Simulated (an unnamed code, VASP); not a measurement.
# Mo2C in two plane-wave programs, part 2 of 2

Aim: how closely do two programs agree when they are given the same cell, functional and k mesh? The cell is taken from a series of runs on this material, whose earlier steps may have relaxed, scaled, displaced or heated it; both programs get it as it stands.

VASP 6.6.1 and the unnamed code.

So far: Starting point; VASP: zone-centre phonons, PBEsol.

## (3) the unnamed code: zone-centre phonons, PBEsol

Level of this step: the unnamed code beside VASP: Kohn-Sham DFT, plane waves, PBEsol (unnamed code).

The unnamed code runs on its PAW soft_1 files.

The same cell, functional, mesh and smearing now go to the unnamed code, which takes its cutoff from its data sets.

input.yaml reads:

```yaml
crystal:
  lattice:
    - [2.959898927, 0.0, 0.0]
    - [-1.4799494635, 2.6402480933, 0.0]
    - [0.0, 0.0, 28.6]
  atoms:
    - { symbol: C, position: [0.0, 0.0, 0.3496503497] }
    - { symbol: Mo, position: [0.3340270786, 0.6680541572, 0.3892112634] }
    - { symbol: Mo, position: [0.6659729214, 0.3319458428, 0.3100894359] }
  periodic: [true, true, false]
kpoints:
  mp_grid: { grid: [18, 18, 1] }
hamiltonian:
  xc: pbesol
  pseudopotentials: { kind: paw, paw: { folder: soft_1 }, xc_functional: pbe }
scf:
  occupations: { method: methfessel_paxton, width: 0.2 }
output:
  eigenvalues: true
phonons:
  method: dfpt
```

Command:

```sh
dft run input.yaml --threads 4 --pin off --max-ram 16384MiB --backend cpu --events-out ev --progress --plain --runs-dir out
```

Numbers of over 12 decimals in the logs are rounded to 6 here.

Output:

```text
Warning: crystal.symmetry: narrowed to the stabiliser of the run's FFT grids — unitary ops 4 → 2. A phonons.method: dfpt run fills in the rows of the dynamical matrix that it does not solve by its symmetry operations, which is exact only for operations that map its FFT grids onto themselves: filled in by any other, the frequencies could depend on the order in which like atoms are typed, or, by more than the grids' own error, on where the crystal sits among the grids' points. Excluded: 2 operations. The run can therefore solve more perturbations, solve them on more k-points, or both, and cost more. [rest of the remark cut]
Engine: dft, aarch64-unknown-linux-gnu
Pseudopotentials: kind: paw
Pseudopotential: C, paw, valence charge 4, recommended cutoff 420 eV (normal), soft_1/C.paw
Pseudopotential: Mo, paw, valence charge 14, recommended cutoff 420 eV (normal), soft_1/Mo.paw
Functional definition: PBEsol
  exchange = pbesol_x
  correlation = pbesol_c
Crystal: 3 atoms, lattice volume = 223.505 Å³
Basis set: ecut = 420 eV, 4283 PW (Γ), exchange–correlation on 48×48×384 points (8 copies of the dense FFT grid, shifted against one another)
Bands: 20, of which v1, the nominal top of the filled ones, is band 16 counted from 1 (15 counted from 0)
Symmetry: 4 space group operations
k-points: 91 of 324 (irreducible under 2 space group operations, time reversal used)
Non-local potential: C, projectors of the file, l = 0: 2, l = 1: 2, l = 2: 1
Non-local potential: Mo, projectors of the file, l = 0: 3, l = 1: 2, l = 2: 2, l = 3: 1
PAW form: soft (Blöchl's): semilocal exchange-correlation on the pseudo side does not see the compensation charge
PAW frozen core: C, regenerated for the run's functional, and the local potential with it (the file was generated under x = pbe(κ = 0.804, μ = 0.219515), c = pbe(β = 0.066725))
PAW frozen core: Mo, regenerated for the run's functional, and the local potential with it (the file was generated under x = pbe(κ = 0.804, μ = 0.219515), c = pbe(β = 0.066725))
PAW one-centre angular grid: C, 110 points (default); XC on 64 Gauss nodes
PAW one-centre angular grid: Mo, 590 points (default); XC on 64 Gauss nodes
Initial density: superposition of atomic densities (neutral atoms: chi_scale 0, normalization atom)
Initial wavefunctions: pseudopotential atomic-orbital guess
Functional: x = pbesol(κ = 0.804, μ = 0.123457), c = pbesol(β = 0.046)
SCF iter   1: F=—  HF=-10044.292027 eV  |F-HF|=—  |Δ(HF+E_count)|=         —  Δρ=7.08e-2  dr2=2.23e1  ethr=3.10e-3  ⟨swp⟩=11.8  Hψ=33295  notcnv=0
automatic band count: the SCF goes on with 24 bands, as 20 were too few: they end inside the smearing window of the response
preconditioner: auto → LDOS  [metal: Δε(μ)=0.005 eV  Ē_g=9.210 eV  σ=0.200 eV  W_gap=0.02  n_scr=16 (ndim 8)  ℏωp=9.9 eV  f_vac=0.750  D(μ)=3.62/eV (n_scr^D=14)  β→1.0]
SCF iter   2: F=—  HF=-10039.579756 eV  |F-HF|=—  |Δ(HF+E_count)|=    4.71e0  S|Δr|=    0.00e0  Δρ=2.97e-2  dr2=2.18e0  ethr=3.10e-3  ⟨swp⟩=5.2  Hψ=7504  notcnv=0  defer=202
SCF iter   3: F=—  HF=-10039.177457 eV  |F-HF|=—  |Δ(HF+E_count)|=   4.02e-1  S|Δr|=    0.00e0  Δρ=8.41e-3  dr2=2.87e-1  ethr=3.10e-3  ⟨swp⟩=4.2  Hψ=6445  notcnv=0  defer=192
SCF iter   4: F=—  HF=-10039.100812 eV  |F-HF|=—  |Δ(HF+E_count)|=   7.66e-2  S|Δr|=    0.00e0  Δρ=2.05e-3  dr2=1.06e-2  ethr=8.98e-4  ⟨swp⟩=3.8  Hψ=5493  notcnv=0  defer=188
SCF iter   5: F=—  HF=-10039.100166 eV  |F-HF|=—  |Δ(HF+E_count)|=   6.47e-4  S|Δr|=    0.00e0  Δρ=4.36e-4  dr2=6.12e-4  ethr=3.31e-5  ⟨swp⟩=3.9  Hψ=4639  notcnv=0  defer=188
SCF iter   6: F=—  HF=-10039.100346 eV  |F-HF|=—  |Δ(HF+E_count)|=   1.81e-4  S|Δr|=    0.00e0  Δρ=1.13e-4  dr2=5.89e-5  ethr=1.91e-6  ⟨swp⟩=3.0  Hψ=3672  notcnv=0  defer=188
SCF iter   7: F=—  HF=-10039.100369 eV  |F-HF|=—  |Δ(HF+E_count)|=   2.28e-5  S|Δr|=    0.00e0  Δρ=2.95e-5  dr2=6.35e-6  ethr=1.84e-7  ⟨swp⟩=3.3  Hψ=3675  notcnv=0  defer=188
SCF iter   8: F=—  HF=-10039.100363 eV  |F-HF|=—  |Δ(HF+E_count)|=   5.76e-6  S|Δr|=    0.00e0  Δρ=1.38e-5  dr2=7.58e-7  ethr=1.98e-8  ⟨swp⟩=3.8  Hψ=4183  notcnv=0  defer=188
SCF iter   9: F=—  HF=-10039.100503 eV  |F-HF|=—  |Δ(HF+E_count)|=   1.39e-4  S|Δr|=    0.00e0  Δρ=3.92e-6  dr2=4.44e-8  ethr=2.37e-9  ⟨swp⟩=3.9  Hψ=4879  notcnv=0  defer=188
SCF iter  10: F=—  HF=-10039.100503 eV  |F-HF|=—  |Δ(HF+E_count)|=   3.99e-8  S|Δr|=    0.00e0  Δρ=8.77e-7  dr2=1.52e-9  ethr=1.39e-10  ⟨swp⟩=4.0  Hψ=4813  notcnv=0  defer=188
SCF iter  11: F=—  HF=-10039.100503 eV  |F-HF|=—  |Δ(HF+E_count)|=   4.88e-9  S|Δr|=    0.00e0  Δρ=3.18e-7  dr2=1.94e-10  ethr=4.74e-12  ⟨swp⟩=3.7  Hψ=4848  notcnv=0  defer=188
SCF iter  12: F=—  HF=-10039.100503 eV  |F-HF|=—  |Δ(HF+E_count)|=   2.56e-9  S|Δr|=    0.00e0  Δρ=4.72e-8  dr2=1.02e-11  ethr=1.00e-12  ⟨swp⟩=3.9  Hψ=4327  notcnv=0  defer=188
SCF iter  13: F=-10039.100503 eV  HF=-10039.100503 eV  |F-HF|=1.02e-10  |Δ(HF+E_count)|=   1.78e-9  S|Δr|=    0.00e0  Δρ=1.47e-8  dr2=7.13e-13  ethr=1.00e-12  ⟨swp⟩=24.7  Hψ=20603  notcnv=0
SCF 1 converged in 13 iterations: F = -10039.100503 eV  dr2 = 7.13e-13
  greatest PAW one-centre occupation: 0.999 electrons in one spin orbital (limit 2), on the Mo atom at site 2 (counted from 0), in its partial waves of l = 0
DFPT response loops at Γ: preconditioner auto → none (partly filled bands, converged f_vac=0.755); β = 0.50; Broyden in place of MSR1
SCF converged after 13 iterations
Stability not checked: this state was not tested for a lower state beside it, because cold or Methfessel-Paxton smearing, or corrected tetrahedra, fill the levels in a way that the test cannot read (fill_not_monotonic; see scf.lower_state_search)
Free energy (F): -10039.100503 eV
Harris-Foulkes:  -10039.100503 eV  (|F-HF|=1.02e-10)
Internal energy: -10039.098164 eV  (E = F + TS)
E sigma→0 (E₀):  -10039.099918 eV
Entropy (-TS):   -0.002339 eV (-0.780 meV/atom)
Fermi energy:    -4.880685 eV
Step filling:    the computed levels leave a gap of 0.0006 eV = 0.0 smearing widths at the electron count; against every level under it full and every level over it empty, smearing changes F+E_penalty+E_count by +0.230 meV and its σ→0 estimate by +0.815 meV
--- Per-component energies (eV) ---
  E_band       = -898.011890
  E_kinetic    = 930.227092
  E_local      = -70772.527654  (includes V_loc(G=0)·N_el)
  E_nonlocal   = 325.326702
  E_hartree    = 34721.072839
  E_xc         = -395.333533
  E_vxc        = -493.830266  (∫ρ·V_xc dr)
  E_paw        = -6404.715651  (= ΣΔE_a)
  E_vpaw       = -329.353665  (= ΣTr[D̂ρ^β])
  E_aug_tail   = 0.000120  (compensation charges beyond the density's cutoff)
  E_ewald      = 31556.412221
  E_core_change = 0.439700  (= ΣΔE_core)
  E_smearing   = -0.002339  (= −TS)
  E_closure    = 0.000000  (closes the sum)
  Σ components = -10039.100503   (vs F -10039.100503, Δ=0.00e0)
--- Band table (eV; the first three rows and the last of 91) ---
  k-point 0: bands = [... 12 lower, -6.7261, -6.6199, -6.2359, -5.6545, -5.6124, -4.8619, -4.7038, -3.6337, ... 4 higher]
  k-point 1: bands = [... 12 lower, -6.8269, -6.6535, -6.1790, -5.7077, -5.5580, -4.8515, -4.7246, -3.5718, ... 4 higher]
  k-point 2: bands = [... 12 lower, -7.1479, -6.6348, -6.0164, -5.9439, -5.4440, -4.7369, -4.7079, -3.3757, ... 4 higher]
  k-point 90: bands = [... 12 lower, -7.7778, -7.0645, -6.1363, -4.9797, -4.0328, -3.1967, -2.4931, -2.3005, ... 4 higher]
  ° read free of the cell's end (the report's vacuum.weakly_bound_levels)
--- Phonons (Γ-DFPT): 9 representative perturbations + reference, on 91 of 324 k-points (Σ response iterations 46) ---
  ASR residual: 3.288e-5 → 0.000e0 eV/Å²; symmetrization residual: 1.399e-5 eV/Å²
  The last average, over the group as it would stand without the narrowing to the FFT grids, took up to 3.836e-6 eV/Å² of the zone centre's force constants
  ASR residual per site (eV/Å²): 2.82e-5 3.24e-5 3.29e-5
  Γ frequencies (cm⁻¹): 0.00 0.00 0.00 156.74 175.64 245.74 600.86 662.56 671.14
  non-analytic LO–TO correction: not included (Born effective charges unavailable; polar crystals: no LO–TO splitting at Γ)
```

Elapsed: 1.9 min, on 4 threads of Arm Neoverse V2, shared host; peak memory 1.6 GiB.

The column dr2 measures how far the density is from self-consistency, as an energy; F and HF (Harris–Foulkes) agree once it is small.

## (4) Comparison

Known differences besides the potentials themselves: the unnamed code cuts the interaction across the vacuum, VASP repeats the sheet without a dipole correction; the cutoff is 420 eV in the unnamed code and 600 eV in VASP; the unnamed code makes its cores anew for this functional, VASP keeps those of its PBE data sets. Total energies have different zeros and are not compared.

Compared:

| quantity | unnamed code | VASP | difference |
| --- | --- | --- | --- |
| optical mode 1 (cm⁻¹) | 156.7 | 156.9 | -0.08 % |
| optical mode 2 (cm⁻¹) | 175.6 | 176.4 | -0.43 % |
| optical mode 3 (cm⁻¹) | 245.7 | 246.9 | -0.46 % |
| optical mode 4 (cm⁻¹) | 600.9 | 601.2 | -0.05 % |
| optical mode 5 (cm⁻¹) | 662.6 | 663.2 | -0.09 % |
| optical mode 6 (cm⁻¹) | 671.1 | 671.8 | -0.10 % |

Modes are paired by rising frequency, not by their patterns, so a pair may set unlike modes beside each other; they are those without the splitting of longitudinal modes. Where the cell holds vacuum, a pressure given here is an average over it and none of the material.

## (5) What came out

- r.m.s. difference of the optical zone-centre modes, each program's sorted by frequency (zone-centre phonons, PBEsol): 0.68 cm⁻¹

What this shows: The r.m.s. difference of the optical zone-centre modes, each program's sorted by frequency is 0.68 cm⁻¹ (zone-centre phonons, PBEsol). How closely two codes agree says nothing of how well the functional describes the real material.

[Lines on the potential files, build, host, timing and source positions are cut from VASP's logs without a mark.]

[Logs are printed without paths, hosts, clocks, repeated set-up lines and the standing remarks that a program may print on its own settings, such as how far it seeks lower states.]

[Hosts, paths, dates, database ids (printed as entryN), source tags and the programs' standing remarks are cut or masked in the printed files.]

[VASP runs that did not converge can be left out without a line of their own.]
